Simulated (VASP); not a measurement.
All values below come from PBE GGA, VASP's PBE PAW potentials (set 64) (plane waves; VASP 6.6.1).

Input for VASP

### KPOINTS
```
K-points
0
Gamma
  1 1 1
```

**INCAR**
```
ALGO = Fast
EDIFF = 1E-5
EDIFFG = -0.03
ENCUT = 400
GGA = PE
IBRION = 2
ISIF = 2
ISMEAR = 0
ISPIN = 2
ISYM = 0
LASPH = .True.
LCHARG = .False.
LORBIT = 10
LREAL = Auto
LWAVE = .True.
MAGMOM = 63*0.0159
NELECT = 253.0
NELM = 100
NELMIN = 4
NSW = 70
NUPDOWN = 1
PREC = Normal
SIGMA = 0.05
SYSTEM = B31N31O
```

**POSCAR**
```
B31N31O
1
    7.2488848260     0.0000000000     0.0000000000
    0.0000000000     7.2488848260     0.0000000000
   -0.0000000000    -0.0000000000     7.2488848260
B N O
31 31 1
Direct
  0.5051650000   0.0064810000   0.0051060000
  0.7490380000   0.2486490000   0.0003140000
  0.7536090000   0.0029370000   0.2516550000
  0.0000000000   0.0000000000   0.0000000000
  0.2440660000   0.2461930000  -0.0014710000
  0.4934820000   0.4979490000  -0.0016460000
  0.7500000000   0.7500000000   0.0000000000
  0.2540880000  -0.0064730000   0.2493840000
  0.7517570000   0.4960620000   0.2451720000
  0.5060810000   0.0061320000   0.4982670000
  0.7495970000   0.2432070000   0.4940230000
  0.7500000000   0.0000000000   0.7500000000
  0.0000000000   0.5000000000   0.0000000000
  0.2500000000   0.7500000000   0.0000000000
  0.0000000000   0.2500000000   0.2500000000
  0.2536430000   0.5042410000   0.2472150000
  0.5000000000   0.7500000000   0.2500000000
  0.0000000000   0.0000000000   0.5000000000
  0.2500080000   0.2494790000   0.4930950000
  0.5014580000   0.4996120000   0.4980510000
  0.7500000000   0.7500000000   0.5000000000
  0.2500000000   0.0000000000   0.7500000000
  0.5000000000   0.2500000000   0.7500000000
  0.7500000000   0.5000000000   0.7500000000
  0.0000000000   0.7500000000   0.2500000000
  0.0000000000   0.5000000000   0.5000000000
  0.2500000000   0.7500000000   0.5000000000
  0.0000000000   0.2500000000   0.7500000000
  0.2500000000   0.5000000000   0.7500000000
  0.5000000000   0.7500000000   0.7500000000
  0.0000000000   0.7500000000   0.7500000000
  0.6254270000   0.1213030000   0.1182420000
  0.8747010000   0.3757660000   0.1256000000
  0.8739780000   0.1220830000   0.3815540000
  0.1316790000   0.1198530000   0.1225400000
  0.3804790000   0.3728630000   0.1317050000
  0.6286540000   0.6310690000   0.1225060000
  0.8750000000   0.8750000000   0.1250000000
  0.3790130000   0.1317580000   0.3761610000
  0.8750000000   0.6250000000   0.3750000000
  0.6263240000   0.1272400000   0.6251460000
  0.8750000000   0.3750000000   0.6250000000
  0.8750000000   0.1250000000   0.8750000000
  0.1250000000   0.6250000000   0.1250000000
  0.3750000000   0.8750000000   0.1250000000
  0.1205570000   0.3766560000   0.3758610000
  0.3699980000   0.6268730000   0.3681990000
  0.6250000000   0.8750000000   0.3750000000
  0.1250000000   0.1250000000   0.6250000000
  0.3817630000   0.3802230000   0.6210890000
  0.6250000000   0.6250000000   0.6250000000
  0.8750000000   0.8750000000   0.6250000000
  0.3750000000   0.1250000000   0.8750000000
  0.6250000000   0.3750000000   0.8750000000
  0.8750000000   0.6250000000   0.8750000000
  0.1250000000   0.8750000000   0.3750000000
  0.1250000000   0.6250000000   0.6250000000
  0.3750000000   0.8750000000   0.6250000000
  0.1250000000   0.3750000000   0.8750000000
  0.3750000000   0.6250000000   0.8750000000
  0.6250000000   0.8750000000   0.8750000000
  0.1250000000   0.8750000000   0.8750000000
  0.6186230000   0.3742590000   0.3706870000
```

POTCAR, in this order: B N O (PBE.64 set). Program: vasp_gam.

What VASP printed:

**OSZICAR**
```
...
RMM:   8    -0.547924037196E+03   -0.19388E-03   -0.26608E-03   646   0.114E-01    0.670E-02
RMM:   9    -0.547924030943E+03    0.62531E-05   -0.39863E-04   655   0.468E-02    0.434E-02
RMM:  10    -0.547924025464E+03    0.54781E-05   -0.22184E-04   640   0.330E-02    0.186E-02
RMM:  11    -0.547924031243E+03   -0.57790E-05   -0.41609E-05   472   0.159E-02
   2 F= -.54792403E+03 E0= -.54792402E+03  d E =-.581445E+00  mag=     1.0000
       N       E                     dE             d eps       ncg     rms          rms(c)
DAV:   1    -0.548903755110E+03   -0.97973E+00   -0.19372E+02   696   0.383E+01    0.348E+00
RMM:   2    -0.549155806560E+03   -0.25205E+00   -0.37982E+00   640   0.525E+00    0.163E+00
RMM:   3    -0.549163346133E+03   -0.75396E-02   -0.44732E-01   642   0.183E+00    0.123E+00
RMM:   4    -0.549156825410E+03    0.65207E-02   -0.82867E-02   643   0.689E-01    0.858E-01
RMM:   5    -0.549153569319E+03    0.32561E-02   -0.26473E-02   640   0.402E-01    0.324E-01
RMM:   6    -0.549153980157E+03   -0.41084E-03   -0.66261E-03   644   0.195E-01    0.150E-01
RMM:   7    -0.549153992954E+03   -0.12797E-04   -0.16306E-03   646   0.878E-02    0.652E-02
RMM:   8    -0.549154008199E+03   -0.15244E-04   -0.43282E-04   642   0.477E-02    0.386E-02
RMM:   9    -0.549154022439E+03   -0.14241E-04   -0.12582E-04   618   0.238E-02    0.199E-02
RMM:  10    -0.549154023154E+03   -0.71467E-06   -0.35980E-05   454   0.135E-02
   3 F= -.54915402E+03 E0= -.54915401E+03  d E =-.181144E+01  mag=     1.0000
       N       E                     dE             d eps       ncg     rms          rms(c)
DAV:   1    -0.549212708628E+03   -0.58686E-01   -0.18054E+02   688   0.353E+01    0.277E+00
RMM:   2    -0.549408074162E+03   -0.19537E+00   -0.27272E+00   640   0.441E+00    0.139E+00
RMM:   3    -0.549415873569E+03   -0.77994E-02   -0.32887E-01   640   0.153E+00    0.849E-01
RMM:   4    -0.549414643608E+03    0.12300E-02   -0.80485E-02   642   0.658E-01    0.451E-01
RMM:   5    -0.549415490459E+03   -0.84685E-03   -0.13919E-02   645   0.286E-01    0.208E-01
RMM:   6    -0.549415748739E+03   -0.25828E-03   -0.32320E-03   645   0.129E-01    0.109E-01
RMM:   7    -0.549415787908E+03   -0.39169E-04   -0.80585E-04   651   0.614E-02    0.463E-02
RMM:   8    -0.549415806098E+03   -0.18190E-04   -0.20254E-04   652   0.296E-02    0.187E-02
RMM:   9    -0.549415808936E+03   -0.28386E-05   -0.33639E-05   442   0.128E-02
   4 F= -.54941581E+03 E0= -.54941577E+03  d E =-.261786E+00  mag=     1.0000
       N       E                     dE             d eps       ncg     rms          rms(c)
DAV:   1    -0.549467576848E+03   -0.51771E-01   -0.18050E+01   720   0.112E+01    0.844E-01
RMM:   2    -0.549486051494E+03   -0.18475E-01   -0.27261E-01   640   0.138E+00    0.441E-01
RMM:   3    -0.549486844387E+03   -0.79289E-03   -0.32532E-02   640   0.484E-01    0.291E-01
RMM:   4    -0.549486608818E+03    0.23557E-03   -0.74203E-03   643   0.199E-01    0.165E-01
RMM:   5    -0.549486676260E+03   -0.67442E-04   -0.13972E-03   644   0.914E-02    0.713E-02
RMM:   6    -0.549486701936E+03   -0.25676E-04   -0.33647E-04   638   0.411E-02    0.376E-02
RMM:   7    -0.549486705752E+03   -0.38160E-05   -0.85841E-05   528   0.197E-02
   5 F= -.54948671E+03 E0= -.54948667E+03  d E =-.332683E+00  mag=     1.0000
       N       E                     dE             d eps       ncg     rms          rms(c)
DAV:   1    -0.549523328193E+03   -0.36626E-01   -0.39554E+01   672   0.169E+01    0.129E+00
RMM:   2    -0.549567148452E+03   -0.43820E-01   -0.61534E-01   640   0.211E+00    0.668E-01
RMM:   3    -0.549568430065E+03   -0.12816E-02   -0.74039E-02   640   0.744E-01    0.397E-01
RMM:   4    -0.549568671656E+03   -0.24159E-03   -0.17889E-02   644   0.315E-01    0.199E-01
RMM:   5    -0.549568793379E+03   -0.12172E-03   -0.30750E-03   645   0.134E-01    0.940E-02
RMM:   6    -0.549568849049E+03   -0.55670E-04   -0.64638E-04   652   0.619E-02    0.455E-02
RMM:   7    -0.549568868825E+03   -0.19776E-04   -0.16833E-04   641   0.298E-02    0.139E-02
RMM:   8    -0.549568873133E+03   -0.43077E-05   -0.36476E-05   455   0.128E-02
   6 F= -.54956887E+03 E0= -.54956887E+03  d E =-.821674E-01  mag=     1.0000
       N       E                     dE             d eps       ncg     rms          rms(c)
DAV:   1    -0.549575201232E+03   -0.63324E-02   -0.22821E+00   704   0.405E+00    0.322E-01
RMM:   2    -0.549577774029E+03   -0.25728E-02   -0.36337E-02   640   0.511E-01    0.161E-01
RMM:   3    -0.549577864939E+03   -0.90910E-04   -0.43365E-03   640   0.180E-01    0.982E-02
RMM:   4    -0.549577870259E+03   -0.53204E-05   -0.98097E-04   643   0.750E-02    0.538E-02
RMM:   5    -0.549577885553E+03   -0.15293E-04   -0.18997E-04   638   0.327E-02    0.246E-02
RMM:   6    -0.549577888375E+03   -0.28229E-05   -0.38571E-05   465   0.150E-02
   7 F= -.54957789E+03 E0= -.54957788E+03  d E =-.911826E-01  mag=     1.0000
       N       E                     dE             d eps       ncg     rms          rms(c)
DAV:   1    -0.549587619989E+03   -0.97344E-02   -0.66237E+00   688   0.718E+00    0.591E-01
RMM:   2    -0.549595186867E+03   -0.75669E-02   -0.11087E-01   640   0.926E-01    0.283E-01
RMM:   3    -0.549595690986E+03   -0.50412E-03   -0.13862E-02   641   0.323E-01    0.181E-01
RMM:   4    -0.549595663967E+03    0.27020E-04   -0.28673E-03   645   0.128E-01    0.101E-01
RMM:   5    -0.549595637859E+03    0.26107E-04   -0.61689E-04   642   0.629E-02    0.444E-02
RMM:   6    -0.549595657973E+03   -0.20113E-04   -0.15738E-04   639   0.304E-02    0.193E-02
RMM:   7    -0.549595661191E+03   -0.32182E-05   -0.39601E-05   457   0.143E-02
   8 F= -.54959566E+03 E0= -.54959566E+03  d E =-.177728E-01  mag=     1.0000
       N       E                     dE             d eps       ncg     rms          rms(c)
DAV:   1    -0.549597343765E+03   -0.16858E-02   -0.40657E-01   760   0.178E+00    0.148E-01
RMM:   2    -0.549597795743E+03   -0.45198E-03   -0.67983E-03   640   0.230E-01    0.694E-02
RMM:   3    -0.549597822972E+03   -0.27229E-04   -0.84225E-04   641   0.801E-02    0.442E-02
RMM:   4    -0.549597821222E+03    0.17499E-05   -0.16926E-04   642   0.313E-02    0.257E-02
RMM:   5    -0.549597819291E+03    0.19311E-05   -0.38836E-05   467   0.155E-02
   9 F= -.54959782E+03 E0= -.54959782E+03  d E =-.199309E-01  mag=     1.0000
       N       E                     dE             d eps       ncg     rms          rms(c)
DAV:   1    -0.549599374738E+03   -0.15535E-02   -0.10133E+00   712   0.286E+00    0.215E-01
RMM:   2    -0.549600464713E+03   -0.10900E-02   -0.17888E-02   640   0.373E-01    0.111E-01
RMM:   3    -0.549600479351E+03   -0.14637E-04   -0.23255E-03   640   0.131E-01    0.663E-02
RMM:   4    -0.549600476322E+03    0.30284E-05   -0.49813E-04   643   0.537E-02    0.390E-02
RMM:   5    -0.549600483566E+03   -0.72438E-05   -0.92548E-05   604   0.245E-02
  10 F= -.54960048E+03 E0= -.54960048E+03  d E =-.266428E-02  mag=     1.0000
       N       E                     dE             d eps       ncg     rms          rms(c)
DAV:   1    -0.549600884190E+03   -0.40787E-03   -0.80468E-02   752   0.807E-01    0.597E-02
RMM:   2    -0.549600964289E+03   -0.80099E-04   -0.13953E-03   640   0.104E-01    0.297E-02
RMM:   3    -0.549600963112E+03    0.11769E-05   -0.17866E-04   640   0.363E-02    0.174E-02
RMM:   4    -0.549600962832E+03    0.28057E-06   -0.38322E-05   457   0.146E-02
  11 F= -.54960096E+03 E0= -.54960096E+03  d E =-.314354E-02  mag=     1.0000
       N       E                     dE             d eps       ncg     rms          rms(c)
DAV:   1    -0.549601414803E+03   -0.45169E-03   -0.13140E-01   704   0.103E+00    0.762E-02
RMM:   2    -0.549601555500E+03   -0.14070E-03   -0.21782E-03   640   0.130E-01    0.395E-02
RMM:   3    -0.549601556264E+03   -0.76383E-06   -0.28848E-04   640   0.462E-02    0.233E-02
RMM:   4    -0.549601556058E+03    0.20609E-06   -0.70851E-05   575   0.199E-02
  12 F= -.54960156E+03 E0= -.54960155E+03  d E =-.593226E-03  mag=     1.0000
```

OUTCAR:
```
------------------------ aborting loop because EDIFF is reached ----------------------------------------
  FORCE on cell =-STRESS in cart. coord.  units (eV):
  Direction    XX          YY          ZZ          XY          YZ          ZX
  --------------------------------------------------------------------------------------
  Total      -20.4511297    -24.3242852    -20.6078149      4.1807770      4.3556548      1.5737090
  in kB      -86.0229412   -102.3144729    -86.6820010     17.5854701     18.3210531      6.6194424
  external PRESSURE =     -91.6731384 kB  Pullay stress =       0.0000000 kB
  volume of cell :      380.90
      direct lattice vectors                 reciprocal lattice vectors
     7.248884826  0.000000000  0.000000000     0.137952254  0.000000000  0.000000000
     0.000000000  7.248884826  0.000000000     0.000000000  0.137952254  0.000000000
     0.000000000  0.000000000  7.248884826     0.000000000  0.000000000  0.137952254
  FREE ENERGIE OF THE ION-ELECTRON SYSTEM (eV)
  ---------------------------------------------------
  free  energy   TOTEN  =      -549.6015560576 eV

  energy  without entropy=     -549.6015496271  energy(sigma->0) =     -549.60155284

 total charge

# of ion       s       p       d       tot
------------------------------------------
    1        0.676   1.367   0.000   2.043
    2        0.675   1.362   0.000   2.038
    3        0.675   1.355   0.000   2.030
    4        0.672   1.354   0.000   2.026
    5        0.676   1.366   0.000   2.042
    6        0.675   1.354   0.000   2.029
    7        0.670   1.344   0.000   2.014
    8        0.676   1.366   0.000   2.042
    9        0.666   1.322   0.000   1.988
   10        0.674   1.354   0.000   2.028
   11        0.666   1.323   0.000   1.989
   12        0.670   1.344   0.000   2.014
   13        0.670   1.346   0.000   2.016
   14        0.672   1.354   0.000   2.026
   15        0.671   1.352   0.000   2.023
   16        0.675   1.355   0.000   2.030
   17        0.670   1.351   0.000   2.021
   18        0.670   1.344   0.000   2.014
   19        0.675   1.362   0.000   2.038
   20        0.666   1.322   0.000   1.988
   21        0.671   1.350   0.000   2.021
   22        0.672   1.353   0.000   2.025
   23        0.670   1.352   0.000   2.022
   24        0.671   1.350   0.000   2.022
   25        0.678   1.359   0.000   2.036
   26        0.671   1.350   0.000   2.022
   27        0.670   1.345   0.000   2.015
   28        0.678   1.366   0.000   2.044
   29        0.670   1.345   0.000   2.016
   30        0.677   1.358   0.000   2.035
   31        0.670   1.347   0.000   2.017
   32        1.254   2.589   0.000   3.842
   33        1.221   2.706   0.000   3.927
   34        1.222   2.706   0.000   3.928
   35        1.222   2.705   0.000   3.928
   36        1.258   2.577   0.000   3.835
   37        1.221   2.708   0.000   3.929
   38        1.229   2.672   0.000   3.901
   39        1.254   2.588   0.000   3.841
   40        1.225   2.711   0.000   3.936
   41        1.222   2.706   0.000   3.928
   42        1.225   2.710   0.000   3.935
   43        1.228   2.686   0.000   3.914
   44        1.230   2.668   0.000   3.898
   45        1.221   2.710   0.000   3.932
   46        1.223   2.707   0.000   3.930
   47        1.221   2.708   0.000   3.929
   48        1.222   2.712   0.000   3.934
   49        1.228   2.686   0.000   3.914
   50        1.221   2.706   0.000   3.927
   51        1.225   2.711   0.000   3.936
   52        1.224   2.707   0.000   3.931
   53        1.222   2.705   0.000   3.928
   54        1.223   2.707   0.000   3.930
   55        1.224   2.705   0.000   3.929
   56        1.226   2.693   0.000   3.919
   57        1.224   2.705   0.000   3.929
   58        1.229   2.671   0.000   3.900
   59        1.227   2.685   0.000   3.912
   60        1.230   2.667   0.000   3.898
   61        1.226   2.693   0.000   3.919
   62        1.224   2.702   0.000   3.926
   63        1.567   3.665   0.000   5.232
--------------------------------------------------
tot         60.457 128.852   0.000 189.310

 magnetization (x)

# of ion       s       p       d       tot
------------------------------------------
    1       -0.003  -0.007   0.000  -0.010
    2       -0.002  -0.004   0.000  -0.007
    3       -0.003  -0.008   0.000  -0.010
    4       -0.001  -0.002   0.000  -0.002
    5        0.001   0.002   0.000   0.002
    6        0.001   0.004   0.000   0.005
    7       -0.000  -0.001   0.000  -0.002
    8       -0.002  -0.007   0.000  -0.010
    9       -0.000   0.000   0.000   0.000
   10       -0.003  -0.008   0.000  -0.010
   11       -0.000  -0.001   0.000  -0.001
   12       -0.001  -0.002   0.000  -0.003
   13        0.000   0.001   0.000   0.001
   14        0.000   0.000   0.000   0.000
   15       -0.000  -0.000   0.000  -0.001
   16        0.001   0.004   0.000   0.005
   17       -0.000  -0.000   0.000  -0.000
   18       -0.001  -0.002   0.000  -0.002
...
```
(Selected blocks of OUTCAR.)

File CONTCAR:
```
B31N31O
   1.00000000000000
     7.2488848260000003    0.0000000000000000    0.0000000000000000
     0.0000000000000000    7.2488848260000003    0.0000000000000000
     0.0000000000000000    0.0000000000000000    7.2488848260000003
  B               N               O
    31    31     1
Direct
     0.4998673993209947    0.0006857303776707    0.0003642502706621
     0.7490899174508541    0.2501244484534522    0.0009905771588846
     0.7478585634597755    0.0024606656380732    0.2513284368720493
     0.0007270010417533    0.9998467254473140    0.9993732960473328
     0.2514104394076906    0.2487592175100603    0.0005979297860438
     0.5024957847239903    0.4964213001918970    0.0026758823065718
     0.7503160754165821    0.7493748810474149    0.9997353981985873
     0.2513147247926800    0.0006916656820688    0.2488601186248925
     0.7523615519796684    0.5018142954914947    0.2504582153673283
     0.5023118445131605    0.0027841578917374    0.4966557069536586
     0.7525425676682156    0.2510193265866211    0.5016794251069399
     0.7507502492393121    0.9998834981010642    0.7489904820671851
     0.9998927169784727    0.5000187516882416    0.9997189846473362
     0.2507730064544267    0.7502089127821522    0.9999099739587304
     0.0005065256210408    0.2499957799609534    0.2495978052303971
     0.2532453077855938    0.4966482269856923    0.2516818000723929
     0.5004209620538835    0.7502033201527748    0.2495640858282338
     0.9999629033302012    0.9999734384287414    0.4999443803791273
     0.2519480585533875    0.2503388975576901    0.4980377396277967
     0.5012183914966474    0.5018559680977172    0.5014646184597626
     0.7504835424597948    0.7509197274484897    0.4997120836534338
     0.2504005658415145    0.0000200496019039    0.7497860477797438
     0.5004345331337863    0.2501036168575086    0.7496148458224933
     0.7505995243109098    0.5001872043449451    0.7505032094544029
     0.0004895512274156    0.7499684561277936    0.2511498391655123
     0.0012631986846595    0.5002198187252364    0.4999753982676798
     0.2506345622457911    0.7495523095437592    0.4994895303837367
     0.0004853970971375    0.2502540135230515    0.7495622991222951
     0.2505948866438316    0.5000763144707172    0.7490870765594533
     0.5019220647378314    0.7499953487647598    0.7495741291581641
     0.0006259769898600    0.7499731148536098    0.7497381186869100
     0.6363221954756740    0.1127743919785878    0.1109208239646490
     0.8737977067732411    0.3748985506224037    0.1262139827820085
     0.8738134612298313    0.1270344601643424    0.3744253083577117
     0.1246700942108986    0.1250082526685684    0.1242730683440813
     0.3624208155683781    0.3854281113295673    0.1118314650312049
     0.6251127484020442    0.6232775447292406    0.1264001647261710
     0.8755926962330789    0.8742254235258043    0.1228566345514228
     0.3619516737761955    0.1132568410487399    0.3849941431442245
     0.8759326072336316    0.6261478950242093    0.3746016505511124
     0.6252892515588490    0.1271066385421649    0.6228242265926022
     0.8759716187260550    0.3759019134292870    0.6252242272165075
     0.8764522768553057    0.1241110104377373    0.8727142802260464
     0.1237942939349720    0.6262294166156619    0.1226709325707095
     0.3753255274865330    0.8748647797341517    0.1244320509392165
     0.1254289005273009    0.3750650621750440    0.3743611144890263
     0.3771330230135637    0.6234534299753884    0.3742827073518871
     0.6251171974787106    0.8758365846148001    0.3741285123464079
     0.1236642405603320    0.1242439571828560    0.6254855411780395
     0.3770770083815575    0.3749684865884749    0.6228338990334320
     0.6253505963715716    0.6261239168230857    0.6250911548240015
     0.8748928875722553    0.8751176144890730    0.6240145589046473
     0.3751477494075114    0.1250851405173834    0.8739449783589234
     0.6251574429464164    0.3749493212974314    0.8747342847249163
     0.8748051056030915    0.6250460172407485    0.8742691525884888
     0.1233539462904625    0.8733120947983093    0.3748894045949809
     0.1250723650928224    0.6251512288640124    0.6240425458378488
     0.3737068820800051    0.8745136699309600    0.6245827502092233
     0.1232367574401922    0.3763029700262081    0.8724579166006060
     0.3734844960894712    0.6261517558480748    0.8730374506847363
     0.6257422151649115    0.8732728580827213    0.8724515551006781
     0.1249480177708027    0.8749187887398086    0.8740634556560751
     0.6364744060834617    0.3862576906205500    0.3855793735006526
```

At this cut-off the stress carries a Pulay error, which pulls relaxed volumes low. The cell is charged, with a uniform compensating background. The supercell is sampled at Γ alone, which is coarse: total energies, pressure and levels can be off, energies of defects by several tenths of an eV.

The cell is a supercell with a defect, built from BN (zinc blende): O_N-vac_B, charge +1.
